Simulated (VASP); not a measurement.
These are modified Becke-Johnson potential (mBJ), VASP's PBE PAW potentials (set 64) (plane waves; VASP) values and carry that method's errors.

Input for VASP

### KPOINTS
```
Automatic mesh
0
Gamma
6 9 9
0 0 0
```

POSCAR:
```
C
1
    3.6629285860     0.0000000000     0.0000000000
    0.0000000000     2.5906223999     0.0000000000
    0.0000000000     0.0000000000     2.5039883486
C
4
Direct
  0.9998788749   0.0000000000   0.0000000000
  0.2501211251   0.0000000000   0.5000000000
  0.4998788749   0.5000000000   0.5000000000
  0.7501211251   0.5000000000   0.0000000000
```

### INCAR
```
# general
SYSTEM =C
PREC   =Accurate
ENCUT  =520
LREAL  =F
LASPH  =T

# electronic loop
EDIFF  =1E-6
NELM   =200
ALGO   =Normal
LMIXTAU=T

# smearing
ISMEAR =0
SIGMA  =0.05

# functional
METAGGA=MBJ

# ions
ISIF   =0

# output
LWAVE  =F
LCHARG =F
LORBIT =11
```

### KPOINTS_OPT
```
k-points along high-symmetry lines
15
Line-mode
Reciprocal
  0.000000   0.000000   0.000000 ! GAMMA
  0.500000   0.500000   0.000000 ! S

  0.000000   0.000000   0.000000 ! GAMMA
  0.000000   0.000000   0.500000 ! Z

  0.000000   0.000000   0.000000 ! GAMMA
  0.500000   0.000000   0.000000 ! X

  0.000000   0.000000   0.000000 ! GAMMA
  0.000000   0.500000   0.000000 ! Y

  0.000000   0.000000   0.000000 ! GAMMA
  0.500000   0.000000   0.500000 ! U

  0.000000   0.000000   0.000000 ! GAMMA
  0.000000   0.500000   0.500000 ! T

  0.500000   0.500000   0.000000 ! S
  0.500000   0.500000   0.500000 ! R

  0.000000   0.000000   0.500000 ! Z
  0.500000   0.500000   0.500000 ! R
```

POTCAR, in this order: C (PBE.64 set). Program: vasp_std. Read from the step before: WAVECAR.

The run wrote:

File OUTCAR:
```
 ion  position               nearest neighbor table
   1  1.000  0.000  0.000-   2 1.55   2 1.55   4 1.59   4 1.59
   2  0.250  0.000  0.500-   1 1.55   1 1.55   3 1.59   3 1.59
   3  0.500  0.500  0.500-   4 1.55   4 1.55   2 1.59   2 1.59
   4  0.750  0.500  0.000-   3 1.55   3 1.55   1 1.59   1 1.59
  LATTYP: Found a simple orthorhombic cell.
 ALAT       =     2.5039883486
 B/A-ratio  =     1.0345984243
 C/A-ratio  =     1.4628377117
 Subroutine PRICEL returns following result:
  LATTYP: Found a body centered orthorhombic cell.
 ALAT       =     2.5039883486
 B/A-ratio  =     1.0345984243
 C/A-ratio  =     1.4628377117
 Subroutine GETGRP returns: Found  8 space group operations
The static configuration has the point symmetry C_2v.
 The point group associated with its full space group is D_2h.
The dynamic configuration has the point symmetry C_2v.
 Subroutine INISYM returns: Found  8 space group operations
 Subroutine IBZKPT returns following result:
 Found    100 irreducible k-points:

 Following reciprocal coordinates:
            Coordinates               Weight
  0.000000  0.000000  0.000000      1.000000
  0.166667  0.000000  0.000000      2.000000
  0.333333  0.000000  0.000000      2.000000
  0.500000  0.000000  0.000000      1.000000
  0.000000  0.111111  0.000000      2.000000
  0.166667  0.111111  0.000000      4.000000
  0.333333  0.111111  0.000000      4.000000
  0.500000  0.111111  0.000000      2.000000
  0.000000  0.222222  0.000000      2.000000
  0.166667  0.222222  0.000000      4.000000
  0.333333  0.222222  0.000000      4.000000
  0.500000  0.222222  0.000000      2.000000
  0.000000  0.333333  0.000000      2.000000
  0.166667  0.333333  0.000000      4.000000
  0.333333  0.333333  0.000000      4.000000
  0.500000  0.333333  0.000000      2.000000
  0.000000  0.444444  0.000000      2.000000
  0.166667  0.444444  0.000000      4.000000
  0.333333  0.444444  0.000000      4.000000
  0.500000  0.444444  0.000000      2.000000
  0.000000  0.000000  0.111111      2.000000
  0.166667  0.000000  0.111111      4.000000
  0.333333  0.000000  0.111111      4.000000
  0.500000  0.000000  0.111111      2.000000
  0.000000  0.111111  0.111111      4.000000
  0.166667  0.111111  0.111111      8.000000
  0.333333  0.111111  0.111111      8.000000
  0.500000  0.111111  0.111111      4.000000
  0.000000  0.222222  0.111111      4.000000
  0.166667  0.222222  0.111111      8.000000
  0.333333  0.222222  0.111111      8.000000
  0.500000  0.222222  0.111111      4.000000
  0.000000  0.333333  0.111111      4.000000
  0.166667  0.333333  0.111111      8.000000
  0.333333  0.333333  0.111111      8.000000
  0.500000  0.333333  0.111111      4.000000
  0.000000  0.444444  0.111111      4.000000
  0.166667  0.444444  0.111111      8.000000
  0.333333  0.444444  0.111111      8.000000
  0.500000  0.444444  0.111111      4.000000
   k-points           NKPTS =    100   k-points in BZ     NKDIM =    100   number of bands    NBANDS=     12
   number of dos      NEDOS =    301   number of ions     NIONS =      4
   total plane-waves  NPLWV =  11200
   dimension x,y,z NGX =    28 NGY =   20 NGZ =   20
   dimension x,y,z NGXF=    56 NGYF=   40 NGZF=   40
   ions per type =               4
   PREC   = accura    normal or accurate (medium, high low for compatibility)
   ISTART =      1    job   : 0-new  1-cont  2-samecut
   ICHARG =      0    charge: 1-file 2-atom 10-const
   ISPIN  =      1    spin polarized calculation?
   LNONCOLLINEAR =      F non collinear calculations
...
```

### OSZICAR
```
       N       E                     dE             d eps       ncg     rms          rms(c)
DAV:   1    -0.449363464710E+01   -0.44936E+01   -0.20629E+00  2404   0.161E+01    0.107E+00
DAV:   2    -0.505658451969E+01   -0.56295E+00   -0.42046E+00  2400   0.245E+01    0.383E+00
DAV:   3    -0.542056613129E+01   -0.36398E+00   -0.91893E-02  3012   0.310E+00    0.448E+00
DAV:   4    -0.436505326662E+01    0.10555E+01   -0.79714E-02  2428   0.298E+00    0.307E+00
DAV:   5    -0.337407341543E+01    0.99098E+00   -0.51193E-02  2588   0.195E+00    0.110E+00
DAV:   6    -0.296221983632E+01    0.41185E+00   -0.10150E-02  2764   0.117E+00    0.476E-01
DAV:   7    -0.262604222685E+01    0.33618E+00   -0.55606E-03  2544   0.815E-01    0.184E-01
DAV:   8    -0.246688189413E+01    0.15916E+00   -0.50934E-03  2540   0.789E-01    0.121E-01
DAV:   9    -0.250591054108E+01   -0.39029E-01   -0.86037E-04  2912   0.388E-01    0.115E-01
DAV:  10    -0.250103339259E+01    0.48771E-02   -0.96086E-05  2684   0.123E-01    0.896E-02
DAV:  11    -0.247182703289E+01    0.29206E-01   -0.12445E-04  2704   0.973E-02    0.404E-03
DAV:  12    -0.247315859896E+01   -0.13316E-02   -0.10883E-05  2940   0.449E-02    0.133E-02
DAV:  13    -0.247178567944E+01    0.13729E-02   -0.72559E-07  1652   0.118E-02    0.107E-02
DAV:  14    -0.247242770154E+01   -0.64202E-03   -0.12518E-06  1488   0.130E-02    0.977E-04
DAV:  15    -0.247236409302E+01    0.63609E-04   -0.25704E-07  1372   0.583E-03    0.105E-03
DAV:  16    -0.247352768846E+01   -0.11636E-02   -0.27421E-08  1352   0.200E-03    0.219E-04
DAV:  17    -0.247347799379E+01    0.49695E-04   -0.32258E-08  1324   0.209E-03    0.621E-04
DAV:  18    -0.247387503579E+01   -0.39704E-03   -0.95147E-09  1292   0.104E-03    0.777E-05
DAV:  19    -0.247380409988E+01    0.70936E-04   -0.46234E-09  1296   0.781E-04    0.171E-04
DAV:  20    -0.247389911795E+01   -0.95018E-04   -0.93883E-10  1296   0.330E-04    0.435E-05
DAV:  21    -0.247388362236E+01    0.15496E-04   -0.23059E-10  1296   0.148E-04    0.194E-05
DAV:  22    -0.247387559490E+01    0.80275E-05   -0.45419E-11  1292   0.721E-05    0.105E-05
DAV:  23    -0.247387173793E+01    0.38570E-05   -0.15090E-11  1284   0.427E-05    0.592E-06
DAV:  24    -0.247386918524E+01    0.25527E-05   -0.25082E-12  1280   0.185E-05    0.520E-06
DAV:  25    -0.247386850089E+01    0.68435E-06   -0.10230E-12  1284   0.103E-05
   1 F= -.24738685E+01 E0= -.24738685E+01  d E =-.554073E-17
       N       E                     dE             ncg
       N       E                     dE             ncg
```

### OUTCAR
```
------------------------ aborting loop because EDIFF is reached ----------------------------------------
  volume of cell :       23.76
      direct lattice vectors                 reciprocal lattice vectors
     3.662928586  0.000000000  0.000000000     0.273005596  0.000000000  0.000000000
     0.000000000  2.590622400  0.000000000     0.000000000  0.386007625  0.000000000
     0.000000000  0.000000000  2.503988349     0.000000000  0.000000000  0.399362881
 POSITION                                       TOTAL-FORCE (eV/Angst)
 -----------------------------------------------------------------------------------
      3.66248      0.00000      0.00000         0.357078     -0.000000      0.000000
      0.91618      0.00000      1.25199        -0.357078      0.000000      0.000000
      1.83102      1.29531      1.25199         0.357078     -0.000000      0.000000
      2.74764      1.29531      0.00000        -0.357078      0.000000      0.000000
 -----------------------------------------------------------------------------------
    total drift:                                0.000000      0.000000     -0.000000
  FREE ENERGIE OF THE ION-ELECTRON SYSTEM (eV)
  ---------------------------------------------------
  free  energy   TOTEN  =        -2.4738685009 eV

  energy  without entropy=       -2.4738685009  energy(sigma->0) =       -2.47386850

     CMBJ =    1.0000

     CMBJA=   -0.0120

     CMBJB=    1.0230

     CMBJE=    0.5000

    CMBJ =    1.2731

 total charge

# of ion       s       p       d       tot
------------------------------------------
    1        0.860   1.682   0.000   2.542
    2        0.860   1.682   0.000   2.542
    3        0.860   1.682   0.000   2.542
    4        0.860   1.682   0.000   2.542
--------------------------------------------------
tot          3.440   6.726   0.000  10.166
```
(Selected blocks of OUTCAR.)

OUTCAR:
```
 val. band max:        8.9219148476   @ k =   0.0000   0.0000   0.0000

 cond. band min:      13.5724103999   @ k =   0.0000   0.3333   0.3333


 Fermi energy:         9.1956853723

 k-point     1 :       0.0000    0.0000    0.0000
  band No.  band energies     occupation
      1     -12.3204      2.00000
      2      -4.2769      2.00000
      3      -3.8468      2.00000
      4       2.7969      2.00000
      5       3.4391      2.00000
      6       8.6014      2.00000
      7       8.8766      2.00000
      8       8.9219      2.00000
      9      13.9437      0.00000
     10      14.7498      0.00000
     11      15.2062      0.00000
     12      15.3476      0.00000

 k-point     2 :       0.1667    0.0000    0.0000
  band No.  band energies     occupation
      1     -12.0771      2.00000
      2      -6.4640      2.00000
      3      -1.4193      2.00000
      4       3.0378      2.00000
      5       3.6681      2.00000
      6       7.9460      2.00000
      7       8.0040      2.00000
      8       8.2125      2.00000
      9      13.8240      0.00000
     10      15.1639      0.00000
     11      15.8939      0.00000
     12      15.9040      0.00000

 k-point     3 :       0.3333    0.0000    0.0000
  band No.  band energies     occupation
      1     -11.3510      2.00000
      2      -8.5115      2.00000
      3       1.3020      2.00000
      4       3.7494      2.00000
      5       4.3429      2.00000
      6       6.2462      2.00000
      7       6.3977      2.00000
      8       6.8014      2.00000
      9      13.8650      0.00000
     10      14.7048      0.00000
     11      17.5697      0.00000
     12      18.2906      0.00000

 k-point     4 :       0.5000    0.0000    0.0000
  band No.  band energies     occupation
      1     -10.1544      2.00000
      2     -10.1544      2.00000
      3       3.9317      2.00000
      4       3.9317      2.00000
      5       4.8979      2.00000
      6       4.8979      2.00000
...
```

mBJ is a potential without an energy functional, so only the levels count.

The compound is C in the diamond structure. This cell is a film held at an in-plane strain of +3 % and +3 %.
